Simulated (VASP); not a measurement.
# SiO2 (Quartz): structure and properties in VASP, part 3 of 6

What structure does SiO2 (Quartz) take at this level, and what are its properties? The start is a cell from a database of measured crystal structures.

VASP 6.6.1; r2SCAN; plane waves and PAW (Si, O).

So far, gap on the k-mesh (eV): step 2 (full relaxation (r2SCAN)) 6.59.

## Step 5: Density of states (r2SCAN)

Here the states are counted by energy and projected on the atoms. The mesh is finer than in the run before.

Contents of INCAR:

```
SYSTEM = SiO2
PREC = Accurate
ENCUT = 520
EDIFF = 1E-06
NELM = 100
ISMEAR = -5
SIGMA = 0.05
LREAL = .FALSE.
ALGO = Normal
METAGGA = R2SCAN
LASPH = .TRUE.
NBANDS = 46
LORBIT = 11
LWAVE = .FALSE.
LCHARG = .FALSE.
KPAR = 8
NEDOS = 2001
```

Contents of POSCAR:

```
SiO2
1.0
    4.9291145644      0.0000000000      0.0000000000
   -2.4645572822      4.2687384309      0.0000000000
    0.0000000000      0.0000000000      5.4240982822
Si O
3 6
Direct
    0.5303583694      0.0000000000      0.3333333333
    0.0000000000      0.5303583694      0.6666666667
    0.4696416306      0.4696416306      0.0000000000
    0.1457837875      0.4137831666      0.8811788156
    0.5862168334      0.7320006209      0.2145121489
    0.2679993791      0.8542162125      0.5478454823
    0.4137831666      0.1457837875      0.1188211844
    0.7320006209      0.5862168334      0.7854878511
    0.8542162125      0.2679993791      0.4521545177
```

Contents of KPOINTS:

```
Automatic mesh
0
Gamma
8 8 6
0 0 0
```

Potentials, in the order of the species: Si and O (PBE family, release 64).

Command:

```
mpirun -np 8 vasp_std
```

Output:

```text
[... set-up lines as in an earlier step ...]
 entering main loop
       N       E                     dE             d eps       ncg     rms          rms(c)
DAV:   1     0.200587789365E+03    0.20059E+03   -0.24543E+04  4608   0.986E+02
DAV:   2    -0.982035269203E+02   -0.29879E+03   -0.28745E+03  5558   0.250E+02
DAV:   3    -0.113026905411E+03   -0.14823E+02   -0.14724E+02  5634   0.534E+01
DAV:   4    -0.113139568438E+03   -0.11266E+00   -0.11263E+00  5314   0.519E+00
DAV:   5    -0.113140530786E+03   -0.96235E-03   -0.96233E-03  5560   0.459E-01    0.259E+01
DAV:   6    -0.889280792990E+02    0.24212E+02   -0.13166E+01  4992   0.171E+01    0.151E+01
DAV:   7    -0.893076266122E+02   -0.37955E+00   -0.24788E+00  5566   0.700E+00    0.524E+00
DAV:   8    -0.894044926176E+02   -0.96866E-01   -0.10213E-01  5132   0.209E+00    0.178E+00
DAV:   9    -0.894293668007E+02   -0.24874E-01   -0.58567E-02  5020   0.112E+00    0.496E-01
DAV:  10    -0.894302817769E+02   -0.91498E-03   -0.82410E-04  5540   0.153E-01    0.248E-01
DAV:  11    -0.894308972035E+02   -0.61543E-03   -0.60581E-04  4960   0.155E-01    0.386E-02
DAV:  12    -0.894308953241E+02    0.18794E-05   -0.16774E-05  5606   0.217E-02    0.289E-02
DAV:  13    -0.894308924688E+02    0.28553E-05   -0.38765E-06  5192   0.101E-02    0.487E-03
DAV:  14    -0.894308928229E+02   -0.35409E-06   -0.23756E-07  3972   0.245E-03
   1 F= -.89430893E+02 E0= -.89430893E+02  d E =0.000000E+00
```

Wall time 62 s (8 MPI ranks of Intel Xeon 6975P-C (Granite Rapids), shared host); peak memory 3.1 GiB.

OUTCAR, selected parts (step 5):

```text
   k-points           NKPTS =     50   k-points in BZ     NKDIM =     50   number of bands    NBANDS=     46

   NELECT =      48.0000    total number of electrons

 E-fermi :   0.5663

 k-point     2 :       0.1250    0.0000    0.0000
  band No.  band energies     occupation
    ...
     20      -0.4783      2.00000
     21      -0.4402      2.00000
     22      -0.1878      2.00000
     23       0.2926      2.00000
     24       0.3123      2.00000
     25       7.4001      0.00000
     26      10.6137      0.00000
     27      10.6635      0.00000
     28      11.1473      0.00000
     29      11.2138      0.00000
    ...

  Total       -0.0061027     -0.0061027     -0.0050069      0.0000000      0.0000000      0.0000000
  in kB       -0.0856713     -0.0856713     -0.0702880      0.0000000      0.0000000      0.0000000
  external PRESSURE =      -0.0805435 kB  Pullay stress =       0.0000000 kB

 POSITION                                       TOTAL-FORCE (eV/Angst)
 -----------------------------------------------------------------------------------
      2.61420      0.00000      1.80803         0.009906     -0.000000      0.000000
     -1.30710      2.26396      3.61607        -0.004953      0.008579      0.000000
      1.15746      2.00478      0.00000        -0.004953     -0.008579      0.000000
     -0.30121      1.76633      4.77960        -0.005030     -0.002732     -0.006079
      1.08547      3.12472      1.16353         0.004881     -0.002990     -0.006079
     -0.78427      3.64643      2.97157         0.000149      0.005722     -0.006079
      1.68029      0.62231      0.64450         0.000149     -0.005722      0.006079
      2.16335      2.50241      4.26056        -0.005030      0.002732      0.006079
      3.55003      1.14402      2.45253         0.004881      0.002990      0.006079
 -----------------------------------------------------------------------------------
    total drift:                                0.000031      0.000053     -0.000000

  FREE ENERGIE OF THE ION-ELECTRON SYSTEM (eV)
  ---------------------------------------------------
  free  energy   TOTEN  =       -89.4308928229 eV

  energy  without entropy=      -89.4308928229  energy(sigma->0) =      -89.43089282

[... 10 parts as in an earlier step ...]

[... 6 further parts left out ...]
```

Numbers from this step:

| Property | Result |
| --- | --- |
| irreducible k points | 50 |
| free energy (TOTEN) | -89.4309 eV |
| Fermi energy | 0.5663 eV |
| pressure | -0.008054 GPa |
| valence top at k | 0.375, 0.25, 0 |
| least direct gap at k | 0, 0, 0 |
| gap on the k-mesh | 6.587 eV |

The density of states has structure finer than the step of the table below, so its rows give means over 1 eV, whole bins alone (the curve runs from -12.0 to 11.8 eV). Peaks (eV: height): total -5.5: 16.0, -3.1: 11.8, -2.0: 11.6, -1.2: 11.9; O p -5.5: 9.53, -1.2: 8.04, -0.7: 7.64, -0.1: 7.73; Si p -5.5: 3.60, -4.9: 1.70, 10.3: 1.02, 11.4: 1.47; O s 10.0: 0.599, 10.3: 0.473, 10.8: 0.315, 11.0: 0.312; Si s -8.5: 2.09, -7.3: 1.08, 10.0: 0.518, 10.3: 0.446.

States under -12.0 eV and over 11.8 eV are left out. Density of states against energy, zero at the valence-band top; means over each step; values in states/eV/cell:

```
energy (eV)   total      O p     Si p     O s     Si s
        -10       0        0        0       0        0
         -9    1.05    0.498   0.0391  0.0204    0.342
         -8    1.39    0.680   0.0892  0.0377    0.383
         -7    1.80    0.937    0.209  0.0558    0.325
         -6    2.44     1.39    0.462  0.0348    0.144
         -5    5.32     3.24     1.14  0.0143   0.0196
         -4  2.4e-4        0        0       0        0
         -3    5.78     3.22    0.186   0.116   0.0355
         -2    6.91     4.38    0.124  0.0647   0.0185
         -1    7.55     5.17   0.0799  0.0460   0.0250
          0    3.76     2.76   0.0181  0.0116  0.00776
          1       0        0        0       0        0
          2       0        0        0       0        0
          3       0        0        0       0        0
          4       0        0        0       0        0
          5       0        0        0       0        0
          6       0        0        0       0        0
          7   0.167  0.00948   8.1e-4  0.0319   0.0135
          8   0.552   0.0574  0.00906  0.0913   0.0410
          9    1.21    0.156   0.0480   0.174    0.104
         10    4.35    0.433    0.514   0.313    0.268
         11    5.40    0.706    0.678   0.209    0.188
```

The gap on this mesh is 6.59 eV. In the top eV of the valence band the largest shares in the PAW spheres are O p 72 %. The rest lies in smaller channels or between the spheres.

## Step 6: Vibrations at Γ (r2SCAN)

Zone-centre modes test whether the atoms sit at a minimum within this cell. IBRION = 6 takes the force constants from differences of forces between displaced cells, so the forces must be tight.

Contents of INCAR:

```
SYSTEM = SiO2
PREC = Accurate
ENCUT = 520
EDIFF = 1E-08
NELM = 100
ISMEAR = 0
SIGMA = 0.05
LREAL = .FALSE.
ALGO = Normal
METAGGA = R2SCAN
LASPH = .TRUE.
NBANDS = 33
LORBIT = 11
LWAVE = .FALSE.
LCHARG = .FALSE.
KPAR = 8
IBRION = 6
NFREE = 2
POTIM = 0.015
ISIF = 2
NSW = 1
```

POSCAR is that of step 5.

Contents of KPOINTS:

```
Automatic mesh
0
Gamma
5 5 4
0 0 0
```

Command:

```
mpirun -np 8 vasp_std
```

Output:

```text
[... set-up lines as in an earlier step ...]
 entering main loop
       N       E                     dE             d eps       ncg     rms          rms(c)
DAV:   1     0.256626166781E+03    0.25663E+03   -0.25809E+04  1122   0.138E+03
DAV:   2    -0.941363256884E+02   -0.35076E+03   -0.33945E+03  1431   0.314E+02
DAV:   3    -0.112939942004E+03   -0.18804E+02   -0.18734E+02  1426   0.777E+01
DAV:   4    -0.113137500874E+03   -0.19756E+00   -0.19737E+00  1380   0.891E+00
DAV:   5    -0.113140314913E+03   -0.28140E-02   -0.28131E-02  1428   0.105E+00    0.259E+01
DAV:   6    -0.889313073615E+02    0.24209E+02   -0.20936E+01  1327   0.238E+01    0.147E+01
DAV:   7    -0.893041712534E+02   -0.37286E+00   -0.27869E+00  1379   0.874E+00    0.534E+00
DAV:   8    -0.894090311020E+02   -0.10486E+00   -0.19804E-01  1388   0.310E+00    0.164E+00
DAV:   9    -0.894294453495E+02   -0.20414E-01   -0.77783E-02  1379   0.157E+00    0.462E-01
DAV:  10    -0.894303378738E+02   -0.89252E-03   -0.27023E-03  1396   0.323E-01    0.154E-01
DAV:  11    -0.894307386556E+02   -0.40078E-03   -0.38409E-04  1331   0.144E-01    0.433E-02
DAV:  12    -0.894307315750E+02    0.70806E-05   -0.14892E-05  1396   0.261E-02    0.216E-02
DAV:  13    -0.894307308569E+02    0.71812E-06   -0.47984E-06  1380   0.127E-02    0.276E-03
DAV:  14    -0.894307307350E+02    0.12188E-06   -0.17812E-07  1356   0.264E-03    0.488E-04
DAV:  15    -0.894307306583E+02    0.76756E-07   -0.45901E-08  1404   0.126E-03    0.885E-04
DAV:  16    -0.894307307166E+02   -0.58319E-07   -0.29039E-08  1348   0.998E-04    0.147E-04
DAV:  17    -0.894307307272E+02   -0.10576E-07   -0.73750E-10   892   0.165E-04    0.163E-05
DAV:  18    -0.894307307308E+02   -0.35898E-08   -0.11680E-10   852   0.652E-05
   1 F= -.89430731E+02 E0= -.89430731E+02  d E =-.174271E-13
 Found     6 degrees of freedom:
 Finite differences POTIM= 0.01500 DOF=   6
 bond charge predicted
       N       E                     dE             d eps       ncg     rms          rms(c)
DAV:   1    -0.894254140681E+02    0.53167E-02   -0.69030E-02  2185   0.173E+00    0.211E-01
DAV:   2    -0.894260241036E+02   -0.61004E-03   -0.49212E-03  2772   0.434E-01    0.137E-01
DAV:   3    -0.894259485501E+02    0.75553E-04   -0.21305E-04  2587   0.132E-01    0.720E-02
DAV:   4    -0.894259648651E+02   -0.16315E-04   -0.26319E-04  2764   0.115E-01    0.242E-02
DAV:   5    -0.894259549551E+02    0.99100E-05   -0.44886E-05  3116   0.711E-02    0.663E-03
DAV:   6    -0.894259569507E+02   -0.19956E-05   -0.10984E-05  2724   0.209E-02    0.462E-03
DAV:   7    -0.894259571715E+02   -0.22085E-06   -0.43090E-07  2651   0.559E-03    0.217E-03
DAV:   8    -0.894259572606E+02   -0.89092E-07   -0.59831E-07  2668   0.641E-03    0.910E-04
DAV:   9    -0.894259572563E+02    0.43747E-08   -0.99150E-08  2716   0.310E-03
   2 F= -.89425957E+02 E0= -.89425957E+02  d E =-.642219E-14
[... from here on, the cycles between the ionic steps are left out ...]
   3 F= -.89425658E+02 E0= -.89425658E+02  d E =-.266507E-12
   4 F= -.89425394E+02 E0= -.89425394E+02  d E =-.388574E-13
   5 F= -.89425393E+02 E0= -.89425393E+02  d E =-.493846E-13
   6 F= -.89425197E+02 E0= -.89425197E+02  d E =-.129345E-12
   7 F= -.89425197E+02 E0= -.89425197E+02  d E =-.111752E-12
   8 F= -.89425927E+02 E0= -.89425927E+02  d E =-.746322E-14
   9 F= -.89426197E+02 E0= -.89426197E+02  d E =-.486749E-13
  10 F= -.89429689E+02 E0= -.89429689E+02  d E =-.465812E-15
  11 F= -.89429767E+02 E0= -.89429767E+02  d E =-.523613E-12
  12 F= -.89427734E+02 E0= -.89427734E+02  d E =-.935705E-13
 Finite differences progress:
  Degree of freedom:   6/  6
  Displacement:        1/  2
  Total:              11/ 12
 bond charge predicted
       N       E                     dE             d eps       ncg     rms          rms(c)
DAV:   1    -0.894313518709E+02   -0.36175E-02   -0.35173E+00  3366   0.115E+01    0.636E-01
DAV:   2    -0.894290219813E+02    0.23299E-02   -0.42456E-02  4276   0.135E+00    0.207E-01
DAV:   3    -0.894278947433E+02    0.11272E-02   -0.23820E-03  4284   0.389E-01    0.847E-02
DAV:   4    -0.894278366228E+02    0.58120E-04   -0.92857E-04  4284   0.200E-01    0.386E-02
DAV:   5    -0.894278502144E+02   -0.13592E-04   -0.98387E-05  4100   0.672E-02    0.252E-02
DAV:   6    -0.894278513611E+02   -0.11467E-05   -0.63547E-06  4284   0.236E-02    0.675E-03
DAV:   7    -0.894278509751E+02    0.38609E-06   -0.21836E-06  4060   0.108E-02    0.271E-03
DAV:   8    -0.894278510132E+02   -0.38140E-07   -0.49118E-07  4268   0.547E-03    0.103E-03
DAV:   9    -0.894278510136E+02   -0.35925E-09   -0.59501E-08  4108   0.162E-03
  13 F= -.89427851E+02 E0= -.89427851E+02  d E =-.495306E-14
 Finite differences progress:
  Degree of freedom:   6/  6
  Displacement:        2/  2
  Total:              12/ 12
```

Run time: 7.2 min. Hardware: 8 MPI ranks; peak memory 3.6 GiB.

(Part 3 of 6 ends here.)

[Lines on the potential files, build, host, timing and source positions are cut from VASP's logs without a mark.]

[Logs are printed without paths, hosts, clocks, repeated set-up lines and the standing remarks that a program may print on its own settings, such as how far it seeks lower states.]

[Hosts, paths, dates, database ids (printed as entryN), source tags and the programs' standing remarks are cut or masked in the printed files.]

[A measured line is paired with the nearest computed mode of its activity, which favours agreement.]

[In band tables of VASP the shares of atoms and orbitals are scaled to a sum of 1 inside the atoms' spheres.]
